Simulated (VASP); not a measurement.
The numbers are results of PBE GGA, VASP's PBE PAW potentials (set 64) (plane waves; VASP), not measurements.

The input files of a VASP run:

**KPOINTS**
```
Automatic mesh
0
Gamma
15 15 15
0 0 0
```

**INCAR**
```
# general
SYSTEM   =  VN
PREC     =  Accurate
ENCUT    =  620
LREAL    =  .FALSE.
LASPH    =  .TRUE.

# electronic loop
EDIFF    =  1E-6
NELM     =  100
ALGO     =  Normal
LMAXMIX  =  4

# smearing
ISMEAR   =  1
SIGMA    =  0.1

# functional
GGA      =  PE

# ions
IBRION   =  2
NSW      =  40
ISIF     =  3
EDIFFG   =  -0.02

# output
LWAVE    =  .FALSE.
LCHARG   =  .FALSE.
```

File POSCAR:
```
VN
1
    0.0000000000     2.0600441782     2.0600441782
    2.0600441782    -0.0000000000     2.0600441782
    2.0600441782     2.0600441782    -0.0000000000
V N
1 1
Direct
  0.0000000000   0.0000000000   0.0000000000
  0.5000000000   0.5000000000   0.5000000000
```

POTCAR, in this order: V_sv N (PBE.64 set). Program: vasp_std.

Output

**OUTCAR**
```
 ion  position               nearest neighbor table
   1  0.000  0.000  0.000-   2 2.06   2 2.06   2 2.06   2 2.06   2 2.06   2 2.06
   2  0.500  0.500  0.500-   1 2.06   1 2.06   1 2.06   1 2.06   1 2.06   1 2.06
  LATTYP: Found a face centered cubic cell.
 ALAT       =     4.1200883564
 Subroutine PRICEL returns:
 Original cell was already a primitive cell.
 Subroutine GETGRP returns: Found 48 space group operations
The static configuration has the point symmetry O_h .
The dynamic configuration has the point symmetry O_h .
 Subroutine INISYM returns: Found 48 space group operations
 Subroutine IBZKPT returns following result:
 Found    120 irreducible k-points:

 Following reciprocal coordinates:
            Coordinates               Weight
  0.000000  0.000000  0.000000      1.000000
  0.066667  0.000000  0.000000      8.000000
  0.133333  0.000000  0.000000      8.000000
  0.200000  0.000000  0.000000      8.000000
  0.266667  0.000000  0.000000      8.000000
  0.333333  0.000000  0.000000      8.000000
  0.400000  0.000000  0.000000      8.000000
  0.466667  0.000000  0.000000      8.000000
  0.066667  0.066667  0.000000      6.000000
  0.133333  0.066667  0.000000     24.000000
  0.200000  0.066667  0.000000     24.000000
  0.266667  0.066667  0.000000     24.000000
  0.333333  0.066667  0.000000     24.000000
  0.400000  0.066667  0.000000     24.000000
  0.466667  0.066667  0.000000     24.000000
 -0.466667  0.066667  0.000000     24.000000
 -0.400000  0.066667  0.000000     24.000000
 -0.333333  0.066667  0.000000     24.000000
 -0.266667  0.066667  0.000000     24.000000
 -0.200000  0.066667  0.000000     24.000000
 -0.133333  0.066667  0.000000     24.000000
 -0.066667  0.066667  0.000000     12.000000
  0.133333  0.133333  0.000000      6.000000
  0.200000  0.133333  0.000000     24.000000
...
```

OSZICAR:
```
       N       E                     dE             d eps       ncg     rms          rms(c)
DAV:   1     0.165292828369E+03    0.16529E+03   -0.11229E+04  3120   0.180E+03
DAV:   2    -0.158516587548E+02   -0.18114E+03   -0.17517E+03  3390   0.459E+02
DAV:   3    -0.245164326172E+02   -0.86648E+01   -0.85308E+01  3442   0.103E+02
DAV:   4    -0.246559998980E+02   -0.13957E+00   -0.13296E+00  3565   0.122E+01
DAV:   5    -0.246574014096E+02   -0.14015E-02   -0.14016E-02  3459   0.120E+00    0.300E+01
DAV:   6    -0.204651354357E+02    0.41923E+01   -0.32839E+01  3976   0.743E+01    0.987E+00
DAV:   7    -0.194548124890E+02    0.10103E+01   -0.87491E+00  3641   0.379E+01    0.982E+00
DAV:   8    -0.193192810474E+02    0.13553E+00   -0.79221E-01  3334   0.136E+01    0.128E+00
DAV:   9    -0.193042731768E+02    0.15008E-01   -0.46545E-02  3337   0.325E+00    0.374E-01
DAV:  10    -0.193030329311E+02    0.12402E-02   -0.46314E-03  3787   0.917E-01    0.349E-01
DAV:  11    -0.193027180058E+02    0.31493E-03   -0.27298E-03  3160   0.719E-01    0.176E-01
DAV:  12    -0.193026553724E+02    0.62633E-04   -0.20937E-04  3165   0.215E-01    0.465E-02
DAV:  13    -0.193026550175E+02    0.35490E-06   -0.34287E-05  3335   0.698E-02    0.148E-02
DAV:  14    -0.193026541735E+02    0.84400E-06   -0.34737E-06  3135   0.225E-02
   1 F= -.19302654E+02 E0= -.19302229E+02  d E =-.193027E+02
```

### OUTCAR
```
------------------------ aborting loop because EDIFF is reached ----------------------------------------
  FORCE on cell =-STRESS in cart. coord.  units (eV):
  Direction    XX          YY          ZZ          XY          YZ          ZX
  --------------------------------------------------------------------------------------
  Total       -0.0341887     -0.0341887     -0.0341887     -0.0000000     -0.0000000      0.0000000
  in kB       -3.1328057     -3.1328057     -3.1328057     -0.0000000     -0.0000000      0.0000000
  external PRESSURE =      -3.1328057 kB  Pullay stress =       0.0000000 kB
  volume of cell :       17.48
      direct lattice vectors                 reciprocal lattice vectors
     0.000000000  2.060044178  2.060044178    -0.242713241  0.242713241  0.242713241
     2.060044178  0.000000000  2.060044178     0.242713241 -0.242713241  0.242713241
     2.060044178  2.060044178  0.000000000     0.242713241  0.242713241 -0.242713241
  FREE ENERGIE OF THE ION-ELECTRON SYSTEM (eV)
  ---------------------------------------------------
  free  energy   TOTEN  =       -19.3026541735 eV

  energy  without entropy=      -19.3013793737  energy(sigma->0) =      -19.30222924

 reached required accuracy - stopping structural energy minimisation
```
(Selected blocks of OUTCAR.)

The compound is VN in the rock salt structure, which distorts at low temperature. It was relaxed first. The run is not spin-polarised, so no magnetic state was tried. VASP warned that the highest band is occupied, so more bands are needed.
